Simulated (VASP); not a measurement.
# LiAgH2 (CuAu-ordered zincblende type (invented)) (P-4m2) in VASP: notebook

Runs on LiAgH2 (CuAu-ordered zincblende type (invented)). Level: LDA. Tasks: single point, relaxation of cell and atoms.

Everything below comes from runs of VASP 6.6.1. Logs are shortened: lines on timing, memory, paths and dates and some standing lists are left out, and cuts for length are marked.

### 1 The cell of the first run

It takes space group P-4m2 (No. 115, tetragonal). The conventional cell has a = 3.005 Å, b = 3.005 Å, c = 4.263 Å, α = 90.00°, β = 90.00°, γ = 90.00°. Li (site symmetry -4m2) has 4 H at 1.84 Å within 2.4 Å. Ag (site symmetry -4m2) has 4 H at 1.85 Å within 2.5 Å. Within 2.4 Å of H (site symmetry 2mm) lie 2 Li at 1.84 Å and 2 Ag at 1.85 Å.

### 2 Single point, LDA

File INCAR:

```
PREC = Accurate
ENCUT = 520
EDIFF = 1E-7
ISMEAR = 0
SIGMA = 0.02
LREAL = False
LASPH = True
NELM = 60
ALGO = Normal
ISIF = 2
LWAVE = False
LCHARG = False
GGA = CA
NBANDS = 16
```

File KPOINTS:

```
regular mesh
0
Gamma
  10 10 6
```

File POSCAR:

```
LiAgH2
1.0
    3.0047806582      0.0000000000      0.0000000000
    0.0000000000      3.0047806582      0.0000000000
    0.0000000000      0.0000000000      4.2632979333
Li Ag H
1 1 2
Direct
    0.0000000000      0.0000000000      0.0000000000
    0.5000000000      0.5000000000      0.5000000000
    0.0000000000      0.5000000000      0.2472738503
    0.5000000000      0.0000000000      0.7527261497
```

Potentials or basis: VASP PAW LDA potentials, release 64 (Li_sv, Ag, H).

The run is started by

```sh
cat potpaw_LDA.64/Li_sv/POTCAR potpaw_LDA.64/Ag/POTCAR potpaw_LDA.64/H/POTCAR > POTCAR
mpirun -np 1 vasp_std > vasp.out
```

OUTCAR:

```text
PREC = Accurate
   ENCUT = 520
   EDIFF = 1E-7
   ISMEAR = 0
   LREAL = False
   LASPH = True
   NELM = 60
   ISIF = 2
   GGA = CA

 ion  position               nearest neighbor table
   1  0.000  0.000  0.000-   2 3.01   2 3.01   2 3.01   2 3.01   2 3.01   2 3.01   2 3.01   2 3.01

   2  0.500  0.500  0.500-   3 1.85   4 1.85   4 1.85   3 1.85   1 3.01   1 3.01   1 3.01   1 3.01
                             1 3.01   1 3.01   1 3.01   1 3.01
   3  0.000  0.500  0.247-   2 1.85   2 1.85
   4  0.500  0.000  0.753-   2 1.85   2 1.85

  LATTYP: Found a simple tetragonal cell.
 ALAT       =     3.0047806582
 C/A-ratio  =     1.4188383174

  Lattice vectors:

 A1 = (   3.0047806582,   0.0000000000,   0.0000000000)
 A2 = (   0.0000000000,   3.0047806582,   0.0000000000)
 A3 = (   0.0000000000,   0.0000000000,   4.2632979333)

Analysis of symmetry for initial positions (statically):
=====================================================================
 Subroutine PRICEL returns:
 Original cell was already a primitive cell.

 Routine SETGRP: Setting up the symmetry group for a
 simple tetragonal supercell.

 Subroutine GETGRP returns: Found  8 space group operations
 (whereof  8 operations were pure point group operations)
 out of a pool of 16 trial point group operations.

The static configuration has the point symmetry D_2d.

Analysis of symmetry for dynamics (positions and initial velocities):
=====================================================================
 Subroutine PRICEL returns:
 Original cell was already a primitive cell.

 Routine SETGRP: Setting up the symmetry group for a
 simple tetragonal supercell.

 Subroutine GETGRP returns: Found  8 space group operations
 (whereof  8 operations were pure point group operations)
 out of a pool of 16 trial point group operations.

The dynamic configuration has the point symmetry D_2d.

 Subroutine INISYM returns: Found  8 space group operations
 (whereof  8 operations are pure point group operations),
 and found     1 'primitive' translations

----------------------------------------------------------------------------------------

                                     Primitive cell

  volume of cell :      38.4921

  direct lattice vectors                    reciprocal lattice vectors
     3.004780658  0.000000000  0.000000000     0.332802994  0.000000000  0.000000000
     0.000000000  3.004780658  0.000000000     0.000000000  0.332802994  0.000000000
     0.000000000  0.000000000  4.263297933     0.000000000  0.000000000  0.234560196

  length of vectors
     3.004780658  3.004780658  4.263297933     0.332802994  0.332802994  0.234560196

  position of ions in fractional coordinates (direct lattice)
     0.000000000  0.000000000  0.000000000
     0.500000000  0.500000000  0.500000000
     0.000000000  0.500000000  0.247273850
     0.500000000  0.000000000  0.752726150

  ion indices of the primitive-cell ions
   primitive index   ion index
                 1           1
                 2           2
                 3           3
                 4           4

----------------------------------------------------------------------------------------

 KPOINTS: regular mesh

Automatic generation of k-mesh.
 Grid dimensions read from file:
 generate k-points for:   10   10    6

 Generating k-lattice:

  Cartesian coordinates                     Fractional coordinates (reciprocal lattice)
     0.033280299  0.000000000  0.000000000     0.100000000  0.000000000  0.000000000
     0.000000000  0.033280299  0.000000000     0.000000000  0.100000000  0.000000000
     0.000000000  0.000000000  0.039093366     0.000000000  0.000000000  0.166666667

  Length of vectors
     0.033280299  0.033280299  0.039093366

  Shift w.r.t. Gamma in fractional coordinates (k-lattice)
     0.000000000  0.000000000  0.000000000

 Subroutine IBZKPT returns following result:
 ===========================================

 Found     84 irreducible k-points:

 Following reciprocal coordinates:
            Coordinates               Weight
  0.000000  0.000000  0.000000      1.000000
  0.100000  0.000000  0.000000      4.000000
  0.200000  0.000000  0.000000      4.000000
  0.300000  0.000000  0.000000      4.000000
  0.400000  0.000000  0.000000      4.000000
  0.500000  0.000000  0.000000      2.000000
[... 16 lines left out ...]
  0.100000  0.000000  0.166667      8.000000
  0.200000  0.000000  0.166667      8.000000
 [... further k-points ...]
   k-points           NKPTS =     84   k-points in BZ     NKDIM =     84   number of bands    NBANDS=     16
   number of dos      NEDOS =    301   number of ions     NIONS =      4
   total plane-waves  NPLWV =  18432
   dimension x,y,z NGX =    24 NGY =   24 NGZ =   32
   dimension x,y,z NGXF=    48 NGYF=   48 NGZF=   64
   ions per type =               1   1   2
   NGX,Y,Z   is equivalent  to a cutoff of  13.28, 13.28, 12.48 a.u.
[... 34 lines left out ...]
  Thomas-Fermi vector in A             =   2.356945
   LORBIT       =      0    0 simple, 1 ext, 2 COOP (PROOUT), +10 PAW based schemes
   GGA     = CA    functional components
   LHFCALC =     F    Hartree Fock is set to
   AEXX    =    0.0000 exact exchange contribution
   IVDW    =     0    specifies the selected vdW correction
   LEPSILON=     F    determine dielectric tensor
   LRPA    =     F    only Hartree local field effects (RPA)
 non-spin polarized calculation
 Gauss-broadening in eV      SIGMA  =   0.02
  energy-cutoff  :      520.00
  volume of cell :       38.49
 maximum number of plane-waves:      1056
 NGX is ok and might be reduce to    24
   NGX = 11   NGY = 11   NGZ = 15

 number of electron      16.0000002 magnetization

 Free energy of the ion-electron system (eV)
  ---------------------------------------------------
  ext. energy  EPLUGINS =         0.00000000
  ---------------------------------------------------
  free energy    TOTEN  =       -13.47679129 eV

  energy without entropy =      -13.47679129  energy(sigma->0) =      -13.47679129

 E-fermi :   3.6824     XC(G=0): -10.3918

 val. band max:        3.5564132823   @ k =   0.3000   0.3000   0.0000
 cond. band min:       4.4083575818   @ k =   0.5000   0.0000   0.5000
 fundamental gap:      0.8519442995
 Fermi energy:         3.6823882974

 k-point     1 :       0.0000    0.0000    0.0000
  band No.  band energies     occupation
      1     -40.4986      2.00000
      2      -4.2507      2.00000
      3      -2.5616      2.00000
      4      -1.1215      2.00000
      5      -0.1137      2.00000
      6      -0.1137      2.00000
[... 8 lines left out ...]
     15      20.7656      0.00000
     16      20.8984      0.00000

 k-point     2 :       0.1000    0.0000    0.0000
  band No.  band energies     occupation
      1     -40.4976      2.00000
      2      -4.1119      2.00000
      3      -2.5177      2.00000
      4      -1.0731      2.00000
      5      -0.3227      2.00000
      6      -0.1047      2.00000
[... 8 lines left out ...]
     15      19.5994      0.00000
     16      20.7025      0.00000

 k-point     3 :       0.2000    0.0000    0.0000
  band No.  band energies     occupation
      1     -40.4951      2.00000
      2      -3.7429      2.00000
      3      -2.4205      2.00000
      4      -0.9551      2.00000
      5      -0.6013      2.00000
      6      -0.0811      2.00000
[... 8 lines left out ...]
     15      18.5191      0.00000
     16      21.4157      0.00000

 k-point     4 :       0.3000    0.0000    0.0000
  band No.  band energies     occupation
      1     -40.4920      2.00000
      2      -3.2879      2.00000
      3      -2.3759      2.00000
      4      -0.9263      2.00000
      5      -0.3972      2.00000
      6      -0.0522      2.00000
[... 8 lines left out ...]
     15      18.3276      0.00000
     16      20.6276      0.00000
[... 324 lines left out ...]
 k-point    22 :       0.0000    0.0000    0.1667
  band No.  band energies     occupation
      1     -40.4985      2.00000
      2      -4.1103      2.00000
      3      -2.5957      2.00000
      4      -1.0700      2.00000
      5      -0.1281      2.00000
      6      -0.1281      2.00000
[... 8 lines left out ...]
     15      19.2067      0.00000
     16      19.2067      0.00000

 k-point    23 :       0.1000    0.0000    0.1667
  band No.  band energies     occupation
      1     -40.4976      2.00000
      2      -3.9722      2.00000
      3      -2.5507      2.00000
      4      -1.0255      2.00000
      5      -0.3440      2.00000
      6      -0.1186      2.00000
[... 8 lines left out ...]
     15      19.3681      0.00000
     16      20.2223      0.00000

 k-point    24 :       0.2000    0.0000    0.1667
  band No.  band energies     occupation
      1     -40.4951      2.00000
      2      -3.6099      2.00000
      3      -2.4508      2.00000
      4      -0.9069      2.00000
      5      -0.6105      2.00000
      6      -0.0937      2.00000
[... 8 lines left out ...]
     15      19.1158      0.00000
     16      19.7579      0.00000

 [... further k-points ...]
[... 5 lines left out ...]
  --------------------------------------------------------------------------------------
  -------------------------------------------------------------------------------------
  Total       -0.0015289     -0.0015289      0.0028458      0.0000000      0.0000000      0.0000000
  in kB       -0.0636369     -0.0636369      0.1184539      0.0000000      0.0000000      0.0000000
  external PRESSURE =      -0.0029400 kB  Pullay stress =       0.0000000 kB

 VOLUME and BASIS-vectors are now :
 -----------------------------------------------------------------------------
  energy-cutoff  :      520.00
  volume of cell :       38.49
      direct lattice vectors                 reciprocal lattice vectors
     3.004780658  0.000000000  0.000000000     0.332802994  0.000000000  0.000000000
     0.000000000  3.004780658  0.000000000     0.000000000  0.332802994  0.000000000
     0.000000000  0.000000000  4.263297933     0.000000000  0.000000000  0.234560196

 POSITION                                       TOTAL-FORCE (eV/Angst)
 -----------------------------------------------------------------------------------
      0.00000      0.00000      0.00000         0.000000      0.000000      0.000000
      1.50239      1.50239      2.13165         0.000000      0.000000      0.000000
      0.00000      1.50239      1.05420         0.000000     -0.000000     -0.012592
      1.50239      0.00000      3.20910         0.000000      0.000000      0.012592
 -----------------------------------------------------------------------------------
    total drift:                                0.000000      0.000000     -0.000000

  FREE ENERGIE OF THE ION-ELECTRON SYSTEM (eV)
  ---------------------------------------------------
  free  energy   TOTEN  =       -13.4767912858 eV

  energy  without entropy=      -13.4767912858  energy(sigma->0) =      -13.47679129
```

Wall time 43 s (1 thread of Intel Xeon Platinum 8259CL at 2.50GHz (Skylake/Cascade Lake), shared host); peak memory 0.17 GiB.

Results:

```yaml
Free_energy: -13.4768 eV
Largest_force: 0.013 eV/Å
Band_gap_on_the_k_mesh: 0.85 eV (least direct gap 2.61 eV)
```

Forces on the atoms (eV/Å):
```
Li   0.000  0.000  0.000
Ag   0.000  0.000  0.000
H    0.000  0.000 -0.013
H    0.000  0.000  0.013
```

Levels at points of the mesh, in eV from the valence-band top:
```tsv
k point	band 4	band 5	band 6	band 7	band 8	band 9	band 10	band 11	band 12	band 13
(0.00, 0.00, 0.00)	-4.68	-3.67	-3.67	-3.15	-1.77	5.60	8.87	8.87	9.35	9.55
(0.50, 0.00, 0.00)	-4.38	-3.77	-3.57	-2.51	-1.66	3.41	5.40	7.96	8.35	12.82
(0.50, 0.50, 0.00)	-5.00	-3.77	-2.73	-1.46	-1.46	3.87	7.27	7.92	8.94	8.94
(0.00, 0.00, 0.50)	-4.10	-3.83	-3.73	-3.73	-3.15	6.58	9.49	11.17	11.17	11.94
(0.50, 0.00, 0.50)	-3.83	-3.76	-3.61	-2.14	-1.97	0.85	3.43	12.28	12.69	12.76
(0.50, 0.50, 0.50)	-5.02	-3.46	-2.73	-0.26	-0.26	4.69	4.69	4.84	5.96	6.84
```

Caveat: the cutoff is under 1.25 times the usual one of these potentials, so pressure, stress and relaxed cells hold a basis-set (Pulay) error.

### 3 Relaxation of cell and atoms, LDA

File INCAR:

```
  ALGO = Normal
  EDIFF = 1E-7
  EDIFFG = -0.005
  ENCUT = 600
  IBRION = 2
  ISIF = 3
  ISMEAR = 0
  LASPH = True
  LCHARG = False
  LREAL = False
  LWAVE = False
  NELM = 60
  NSW = 100
  PREC = Accurate
  SIGMA = 0.02
```

File KPOINTS:

```
k-points
0
Gamma
  10 10 6
```

POSCAR is that of step 2.

Potentials or basis: VASP PAW LDA potentials, release 64 (Li_sv, Ag, H).

The run is started by

```sh
cat potpaw_LDA.64/Li_sv/POTCAR potpaw_LDA.64/Ag/POTCAR potpaw_LDA.64/H/POTCAR > POTCAR
mpirun -np 1 vasp_std > vasp.out
```

Run time: 63 s. Hardware: 1 thread of Intel Xeon Platinum 8259CL at 2.50GHz (Skylake/Cascade Lake), shared host; peak memory 0.18 GiB.

Results (log left out):

```yaml
Free_energy: -13.4770 eV
Relaxed_volume: 9.63 Å³/atom
Relaxed_cell: a = 3.005 Å, b = 3.005 Å, c = 4.264 Å, α = 90.00°, β = 90.00°, γ = 90.00°
Space_group_after_relaxing_to_0.1_Å: P-4m2 (No. 115)
Energy_gained_by_relaxing: 0.0 meV/atom
Ionic_steps: 3
Pressure_after_relaxing: -0.1 GPa
Band_gap_on_the_k_mesh: 0.86 eV (least direct gap 2.61 eV)
```

Forces in eV/Å, atoms in the order of the input:
```
Li   0.000  0.000  0.000
Ag   0.000  0.000  0.000
H    0.000  0.000 -0.002
H    0.000  0.000  0.002
```

Final structure:
```
Li Ag H
1.0
     3.00524    0.00000    0.00000
     0.00000    3.00524    0.00000
     0.00000    0.00000    4.26447
Li Ag H
1 1 2
Direct
  0.00000 0.00000 0.00000
  0.50000 0.50000 0.50000
  0.00000 0.50000 0.24685
  0.50000 0.00000 0.75315
```

Levels at points of the mesh, in eV from the valence-band top:
```csv
k point,band 5,band 6,band 7,band 8,band 9,band 10,band 11,band 12
"(0.00, 0.00, 0.00)",-3.66,-3.66,-3.14,-1.77,5.59,8.87,8.87,9.35
"(0.50, 0.00, 0.00)",-3.76,-3.57,-2.50,-1.66,3.41,5.40,7.96,8.35
"(0.50, 0.50, 0.00)",-3.76,-2.73,-1.46,-1.46,3.87,7.27,7.93,8.94
"(0.00, 0.00, 0.50)",-3.83,-3.72,-3.72,-3.14,6.58,9.50,11.17,11.17
"(0.50, 0.00, 0.50)",-3.75,-3.60,-2.14,-1.96,0.86,3.42,12.28,12.69
"(0.50, 0.50, 0.50)",-3.46,-2.73,-0.25,-0.25,4.69,4.69,4.84,5.97
```

Caveat: the cutoff is under 1.25 times the usual one of these potentials, so pressure, stress and relaxed cells hold a basis-set (Pulay) error.

### 4 Relaxation of cell and atoms, LDA

This run uses another cell than the first one, of 10.73 Å³/atom.

File INCAR:

```
  ALGO = Normal
  EDIFF = 1E-6
  EDIFFG = -0.005
  ENCUT = 600
  GGA = CA
  IBRION = 2
  ISIF = 3
  ISMEAR = 0
  LASPH = True
  LCHARG = False
  LREAL = False
  LWAVE = False
  NELM = 100
  NSW = 100
  PREC = Accurate
  SIGMA = 0.02
```

KPOINTS is that of step 3.

File POSCAR:

```
LiAgH2
1.0
    3.1193400000      0.0000000000      0.0000000000
    0.0000000000      3.1193400000      0.0000000000
    0.0000000000      0.0000000000      4.4114200000
Li Ag H
1 1 2
Direct
    0.0000000000      0.0000000000      0.0000000000
    0.5000000000      0.5000000000      0.5000000000
    0.0000000000      0.5000000000      0.2500000000
    0.5000000000      0.0000000000      0.7500000000
```

The run is started by

```sh
cat potpaw_LDA.64/Li_sv/POTCAR potpaw_LDA.64/Ag/POTCAR potpaw_LDA.64/H/POTCAR > POTCAR
mpirun -np 1 vasp_std > vasp.out
```

Run time: 4.3 min. Hardware: 1 thread of Intel Xeon Platinum 8259CL at 2.50GHz (Skylake/Cascade Lake), shared host; peak memory 0.21 GiB.

Results (log left out):

* Free energy: -13.4805 eV
* Relaxed volume: 9.62 Å³/atom
* Relaxed cell: a = 3.006 Å, b = 3.006 Å, c = 4.260 Å, α = 90.00°, β = 90.00°, γ = 90.00°
* Space group after relaxing (to 0.1 Å): P-4m2 (No. 115)
* Energy gained by relaxing: 20.5 meV/atom
* Ionic steps: 10
* Pressure after relaxing: 0.0 GPa
* Largest force after relaxing: 0.003 eV/Å
* Band gap on the k mesh: 0.86 eV (least direct gap 2.61 eV)

Forces on the atoms (eV/Å):
```
Li   0.000  0.000  0.000
Ag   0.000  0.000  0.000
H    0.000  0.000  0.003
H    0.000  0.000 -0.003
```

Stress tensor (GPa, compression positive):
```
-0.06  0.00  0.00
 0.00 -0.06  0.00
 0.00  0.00  0.03
```

Step by step:
| step | energy change (eV) | largest force (eV/Å) | pressure (GPa) | volume (Å³) |
| --- | --- | --- | --- | --- |
| 1 | 0.0000 | 0.2042 | -5.55 | 42.92 |
| 2 | -0.0628 | 0.0369 | -2.80 | 40.65 |
| 3 | -0.0779 | 0.0989 | -0.41 | 39.15 |
| 4 | -0.0780 | 0.1135 | -0.20 | 39.00 |
| 5 | -0.0780 | 0.1208 | -0.04 | 38.93 |
| 6 | -0.0794 | 0.0985 | -0.01 | 38.82 |
| 7 | -0.0817 | 0.0311 | 0.09 | 38.49 |
| 8 | -0.0818 | 0.0067 | 0.15 | 38.37 |
| 9 | -0.0818 | 0.0091 | 0.17 | 38.38 |
| 10 | -0.0819 | 0.0035 | -0.03 | 38.50 |

Final structure:
```cif
data_structure
_symmetry_space_group_name_H-M 'P 1'
_symmetry_Int_Tables_number 1
_cell_length_a 3.0063
_cell_length_b 3.0063
_cell_length_c 4.2596
_cell_angle_alpha 90.000
_cell_angle_beta 90.000
_cell_angle_gamma 90.000
_cell_volume 38.50
loop_
_atom_site_label
_atom_site_type_symbol
_atom_site_fract_x
_atom_site_fract_y
_atom_site_fract_z
_atom_site_occupancy
Li1 Li 0.00000 0.00000 0.00000 1
Ag1 Ag 0.50000 0.50000 0.50000 1
H1 H 0.00000 0.50000 0.24653 1
H2 H 0.50000 0.00000 0.75347 1
```

Levels at points of the mesh, in eV from the valence-band top:
```tsv
k point	band 5	band 6	band 7	band 8	band 9	band 10	band 11	band 12
(0.00, 0.00, 0.00)	-3.66	-3.66	-3.14	-1.76	5.61	8.86	8.86	9.34
(0.50, 0.00, 0.00)	-3.76	-3.56	-2.50	-1.66	3.43	5.41	7.98	8.36
(0.50, 0.50, 0.00)	-3.76	-2.72	-1.46	-1.46	3.87	7.27	7.94	8.96
(0.00, 0.00, 0.50)	-3.83	-3.72	-3.72	-3.14	6.57	9.52	11.17	11.17
(0.50, 0.00, 0.50)	-3.75	-3.60	-2.14	-1.95	0.86	3.42	12.29	12.68
(0.50, 0.50, 0.50)	-3.45	-2.72	-0.25	-0.25	4.70	4.70	4.84	5.97
```

Caveat: the cutoff is under 1.25 times the usual one of these potentials, so pressure, stress and relaxed cells hold a basis-set (Pulay) error. A k mesh can miss the band edges.

### 5 The runs side by side

| task | cell | cutoff (eV) | gap on the mesh (eV) | pressure (GPa) | relaxed volume (Å³/atom) |
| --- | --- | --- | --- | --- | --- |
| single point | a = 3.005, b = 3.005, c = 4.263 Å, 4 atoms | 520 | 0.85 | - | - |
| relaxation of cell and atoms | relaxed from a = 3.005, b = 3.005, c = 4.263 Å, 4 atoms | 600 | 0.86 | -0.1 | 9.63 |
| relaxation of cell and atoms | relaxed from a = 3.119, b = 3.119, c = 4.411 Å, 4 atoms | 600 | 0.86 | 0.0 | 9.62 |

Alike in all rows: level LDA; potentials or basis VASP PAW LDA potentials, release 64 (Li_sv, Ag, H); no spin polarisation; k mesh 10 × 10 × 6; smearing gaussian 0.02 eV.

Caveats: the cutoff is under 1.25 times the usual one of these potentials, so pressure, stress and relaxed cells hold a basis-set (Pulay) error.

Total energies depend on the potentials used, so only differences within one code and one set of settings carry meaning.
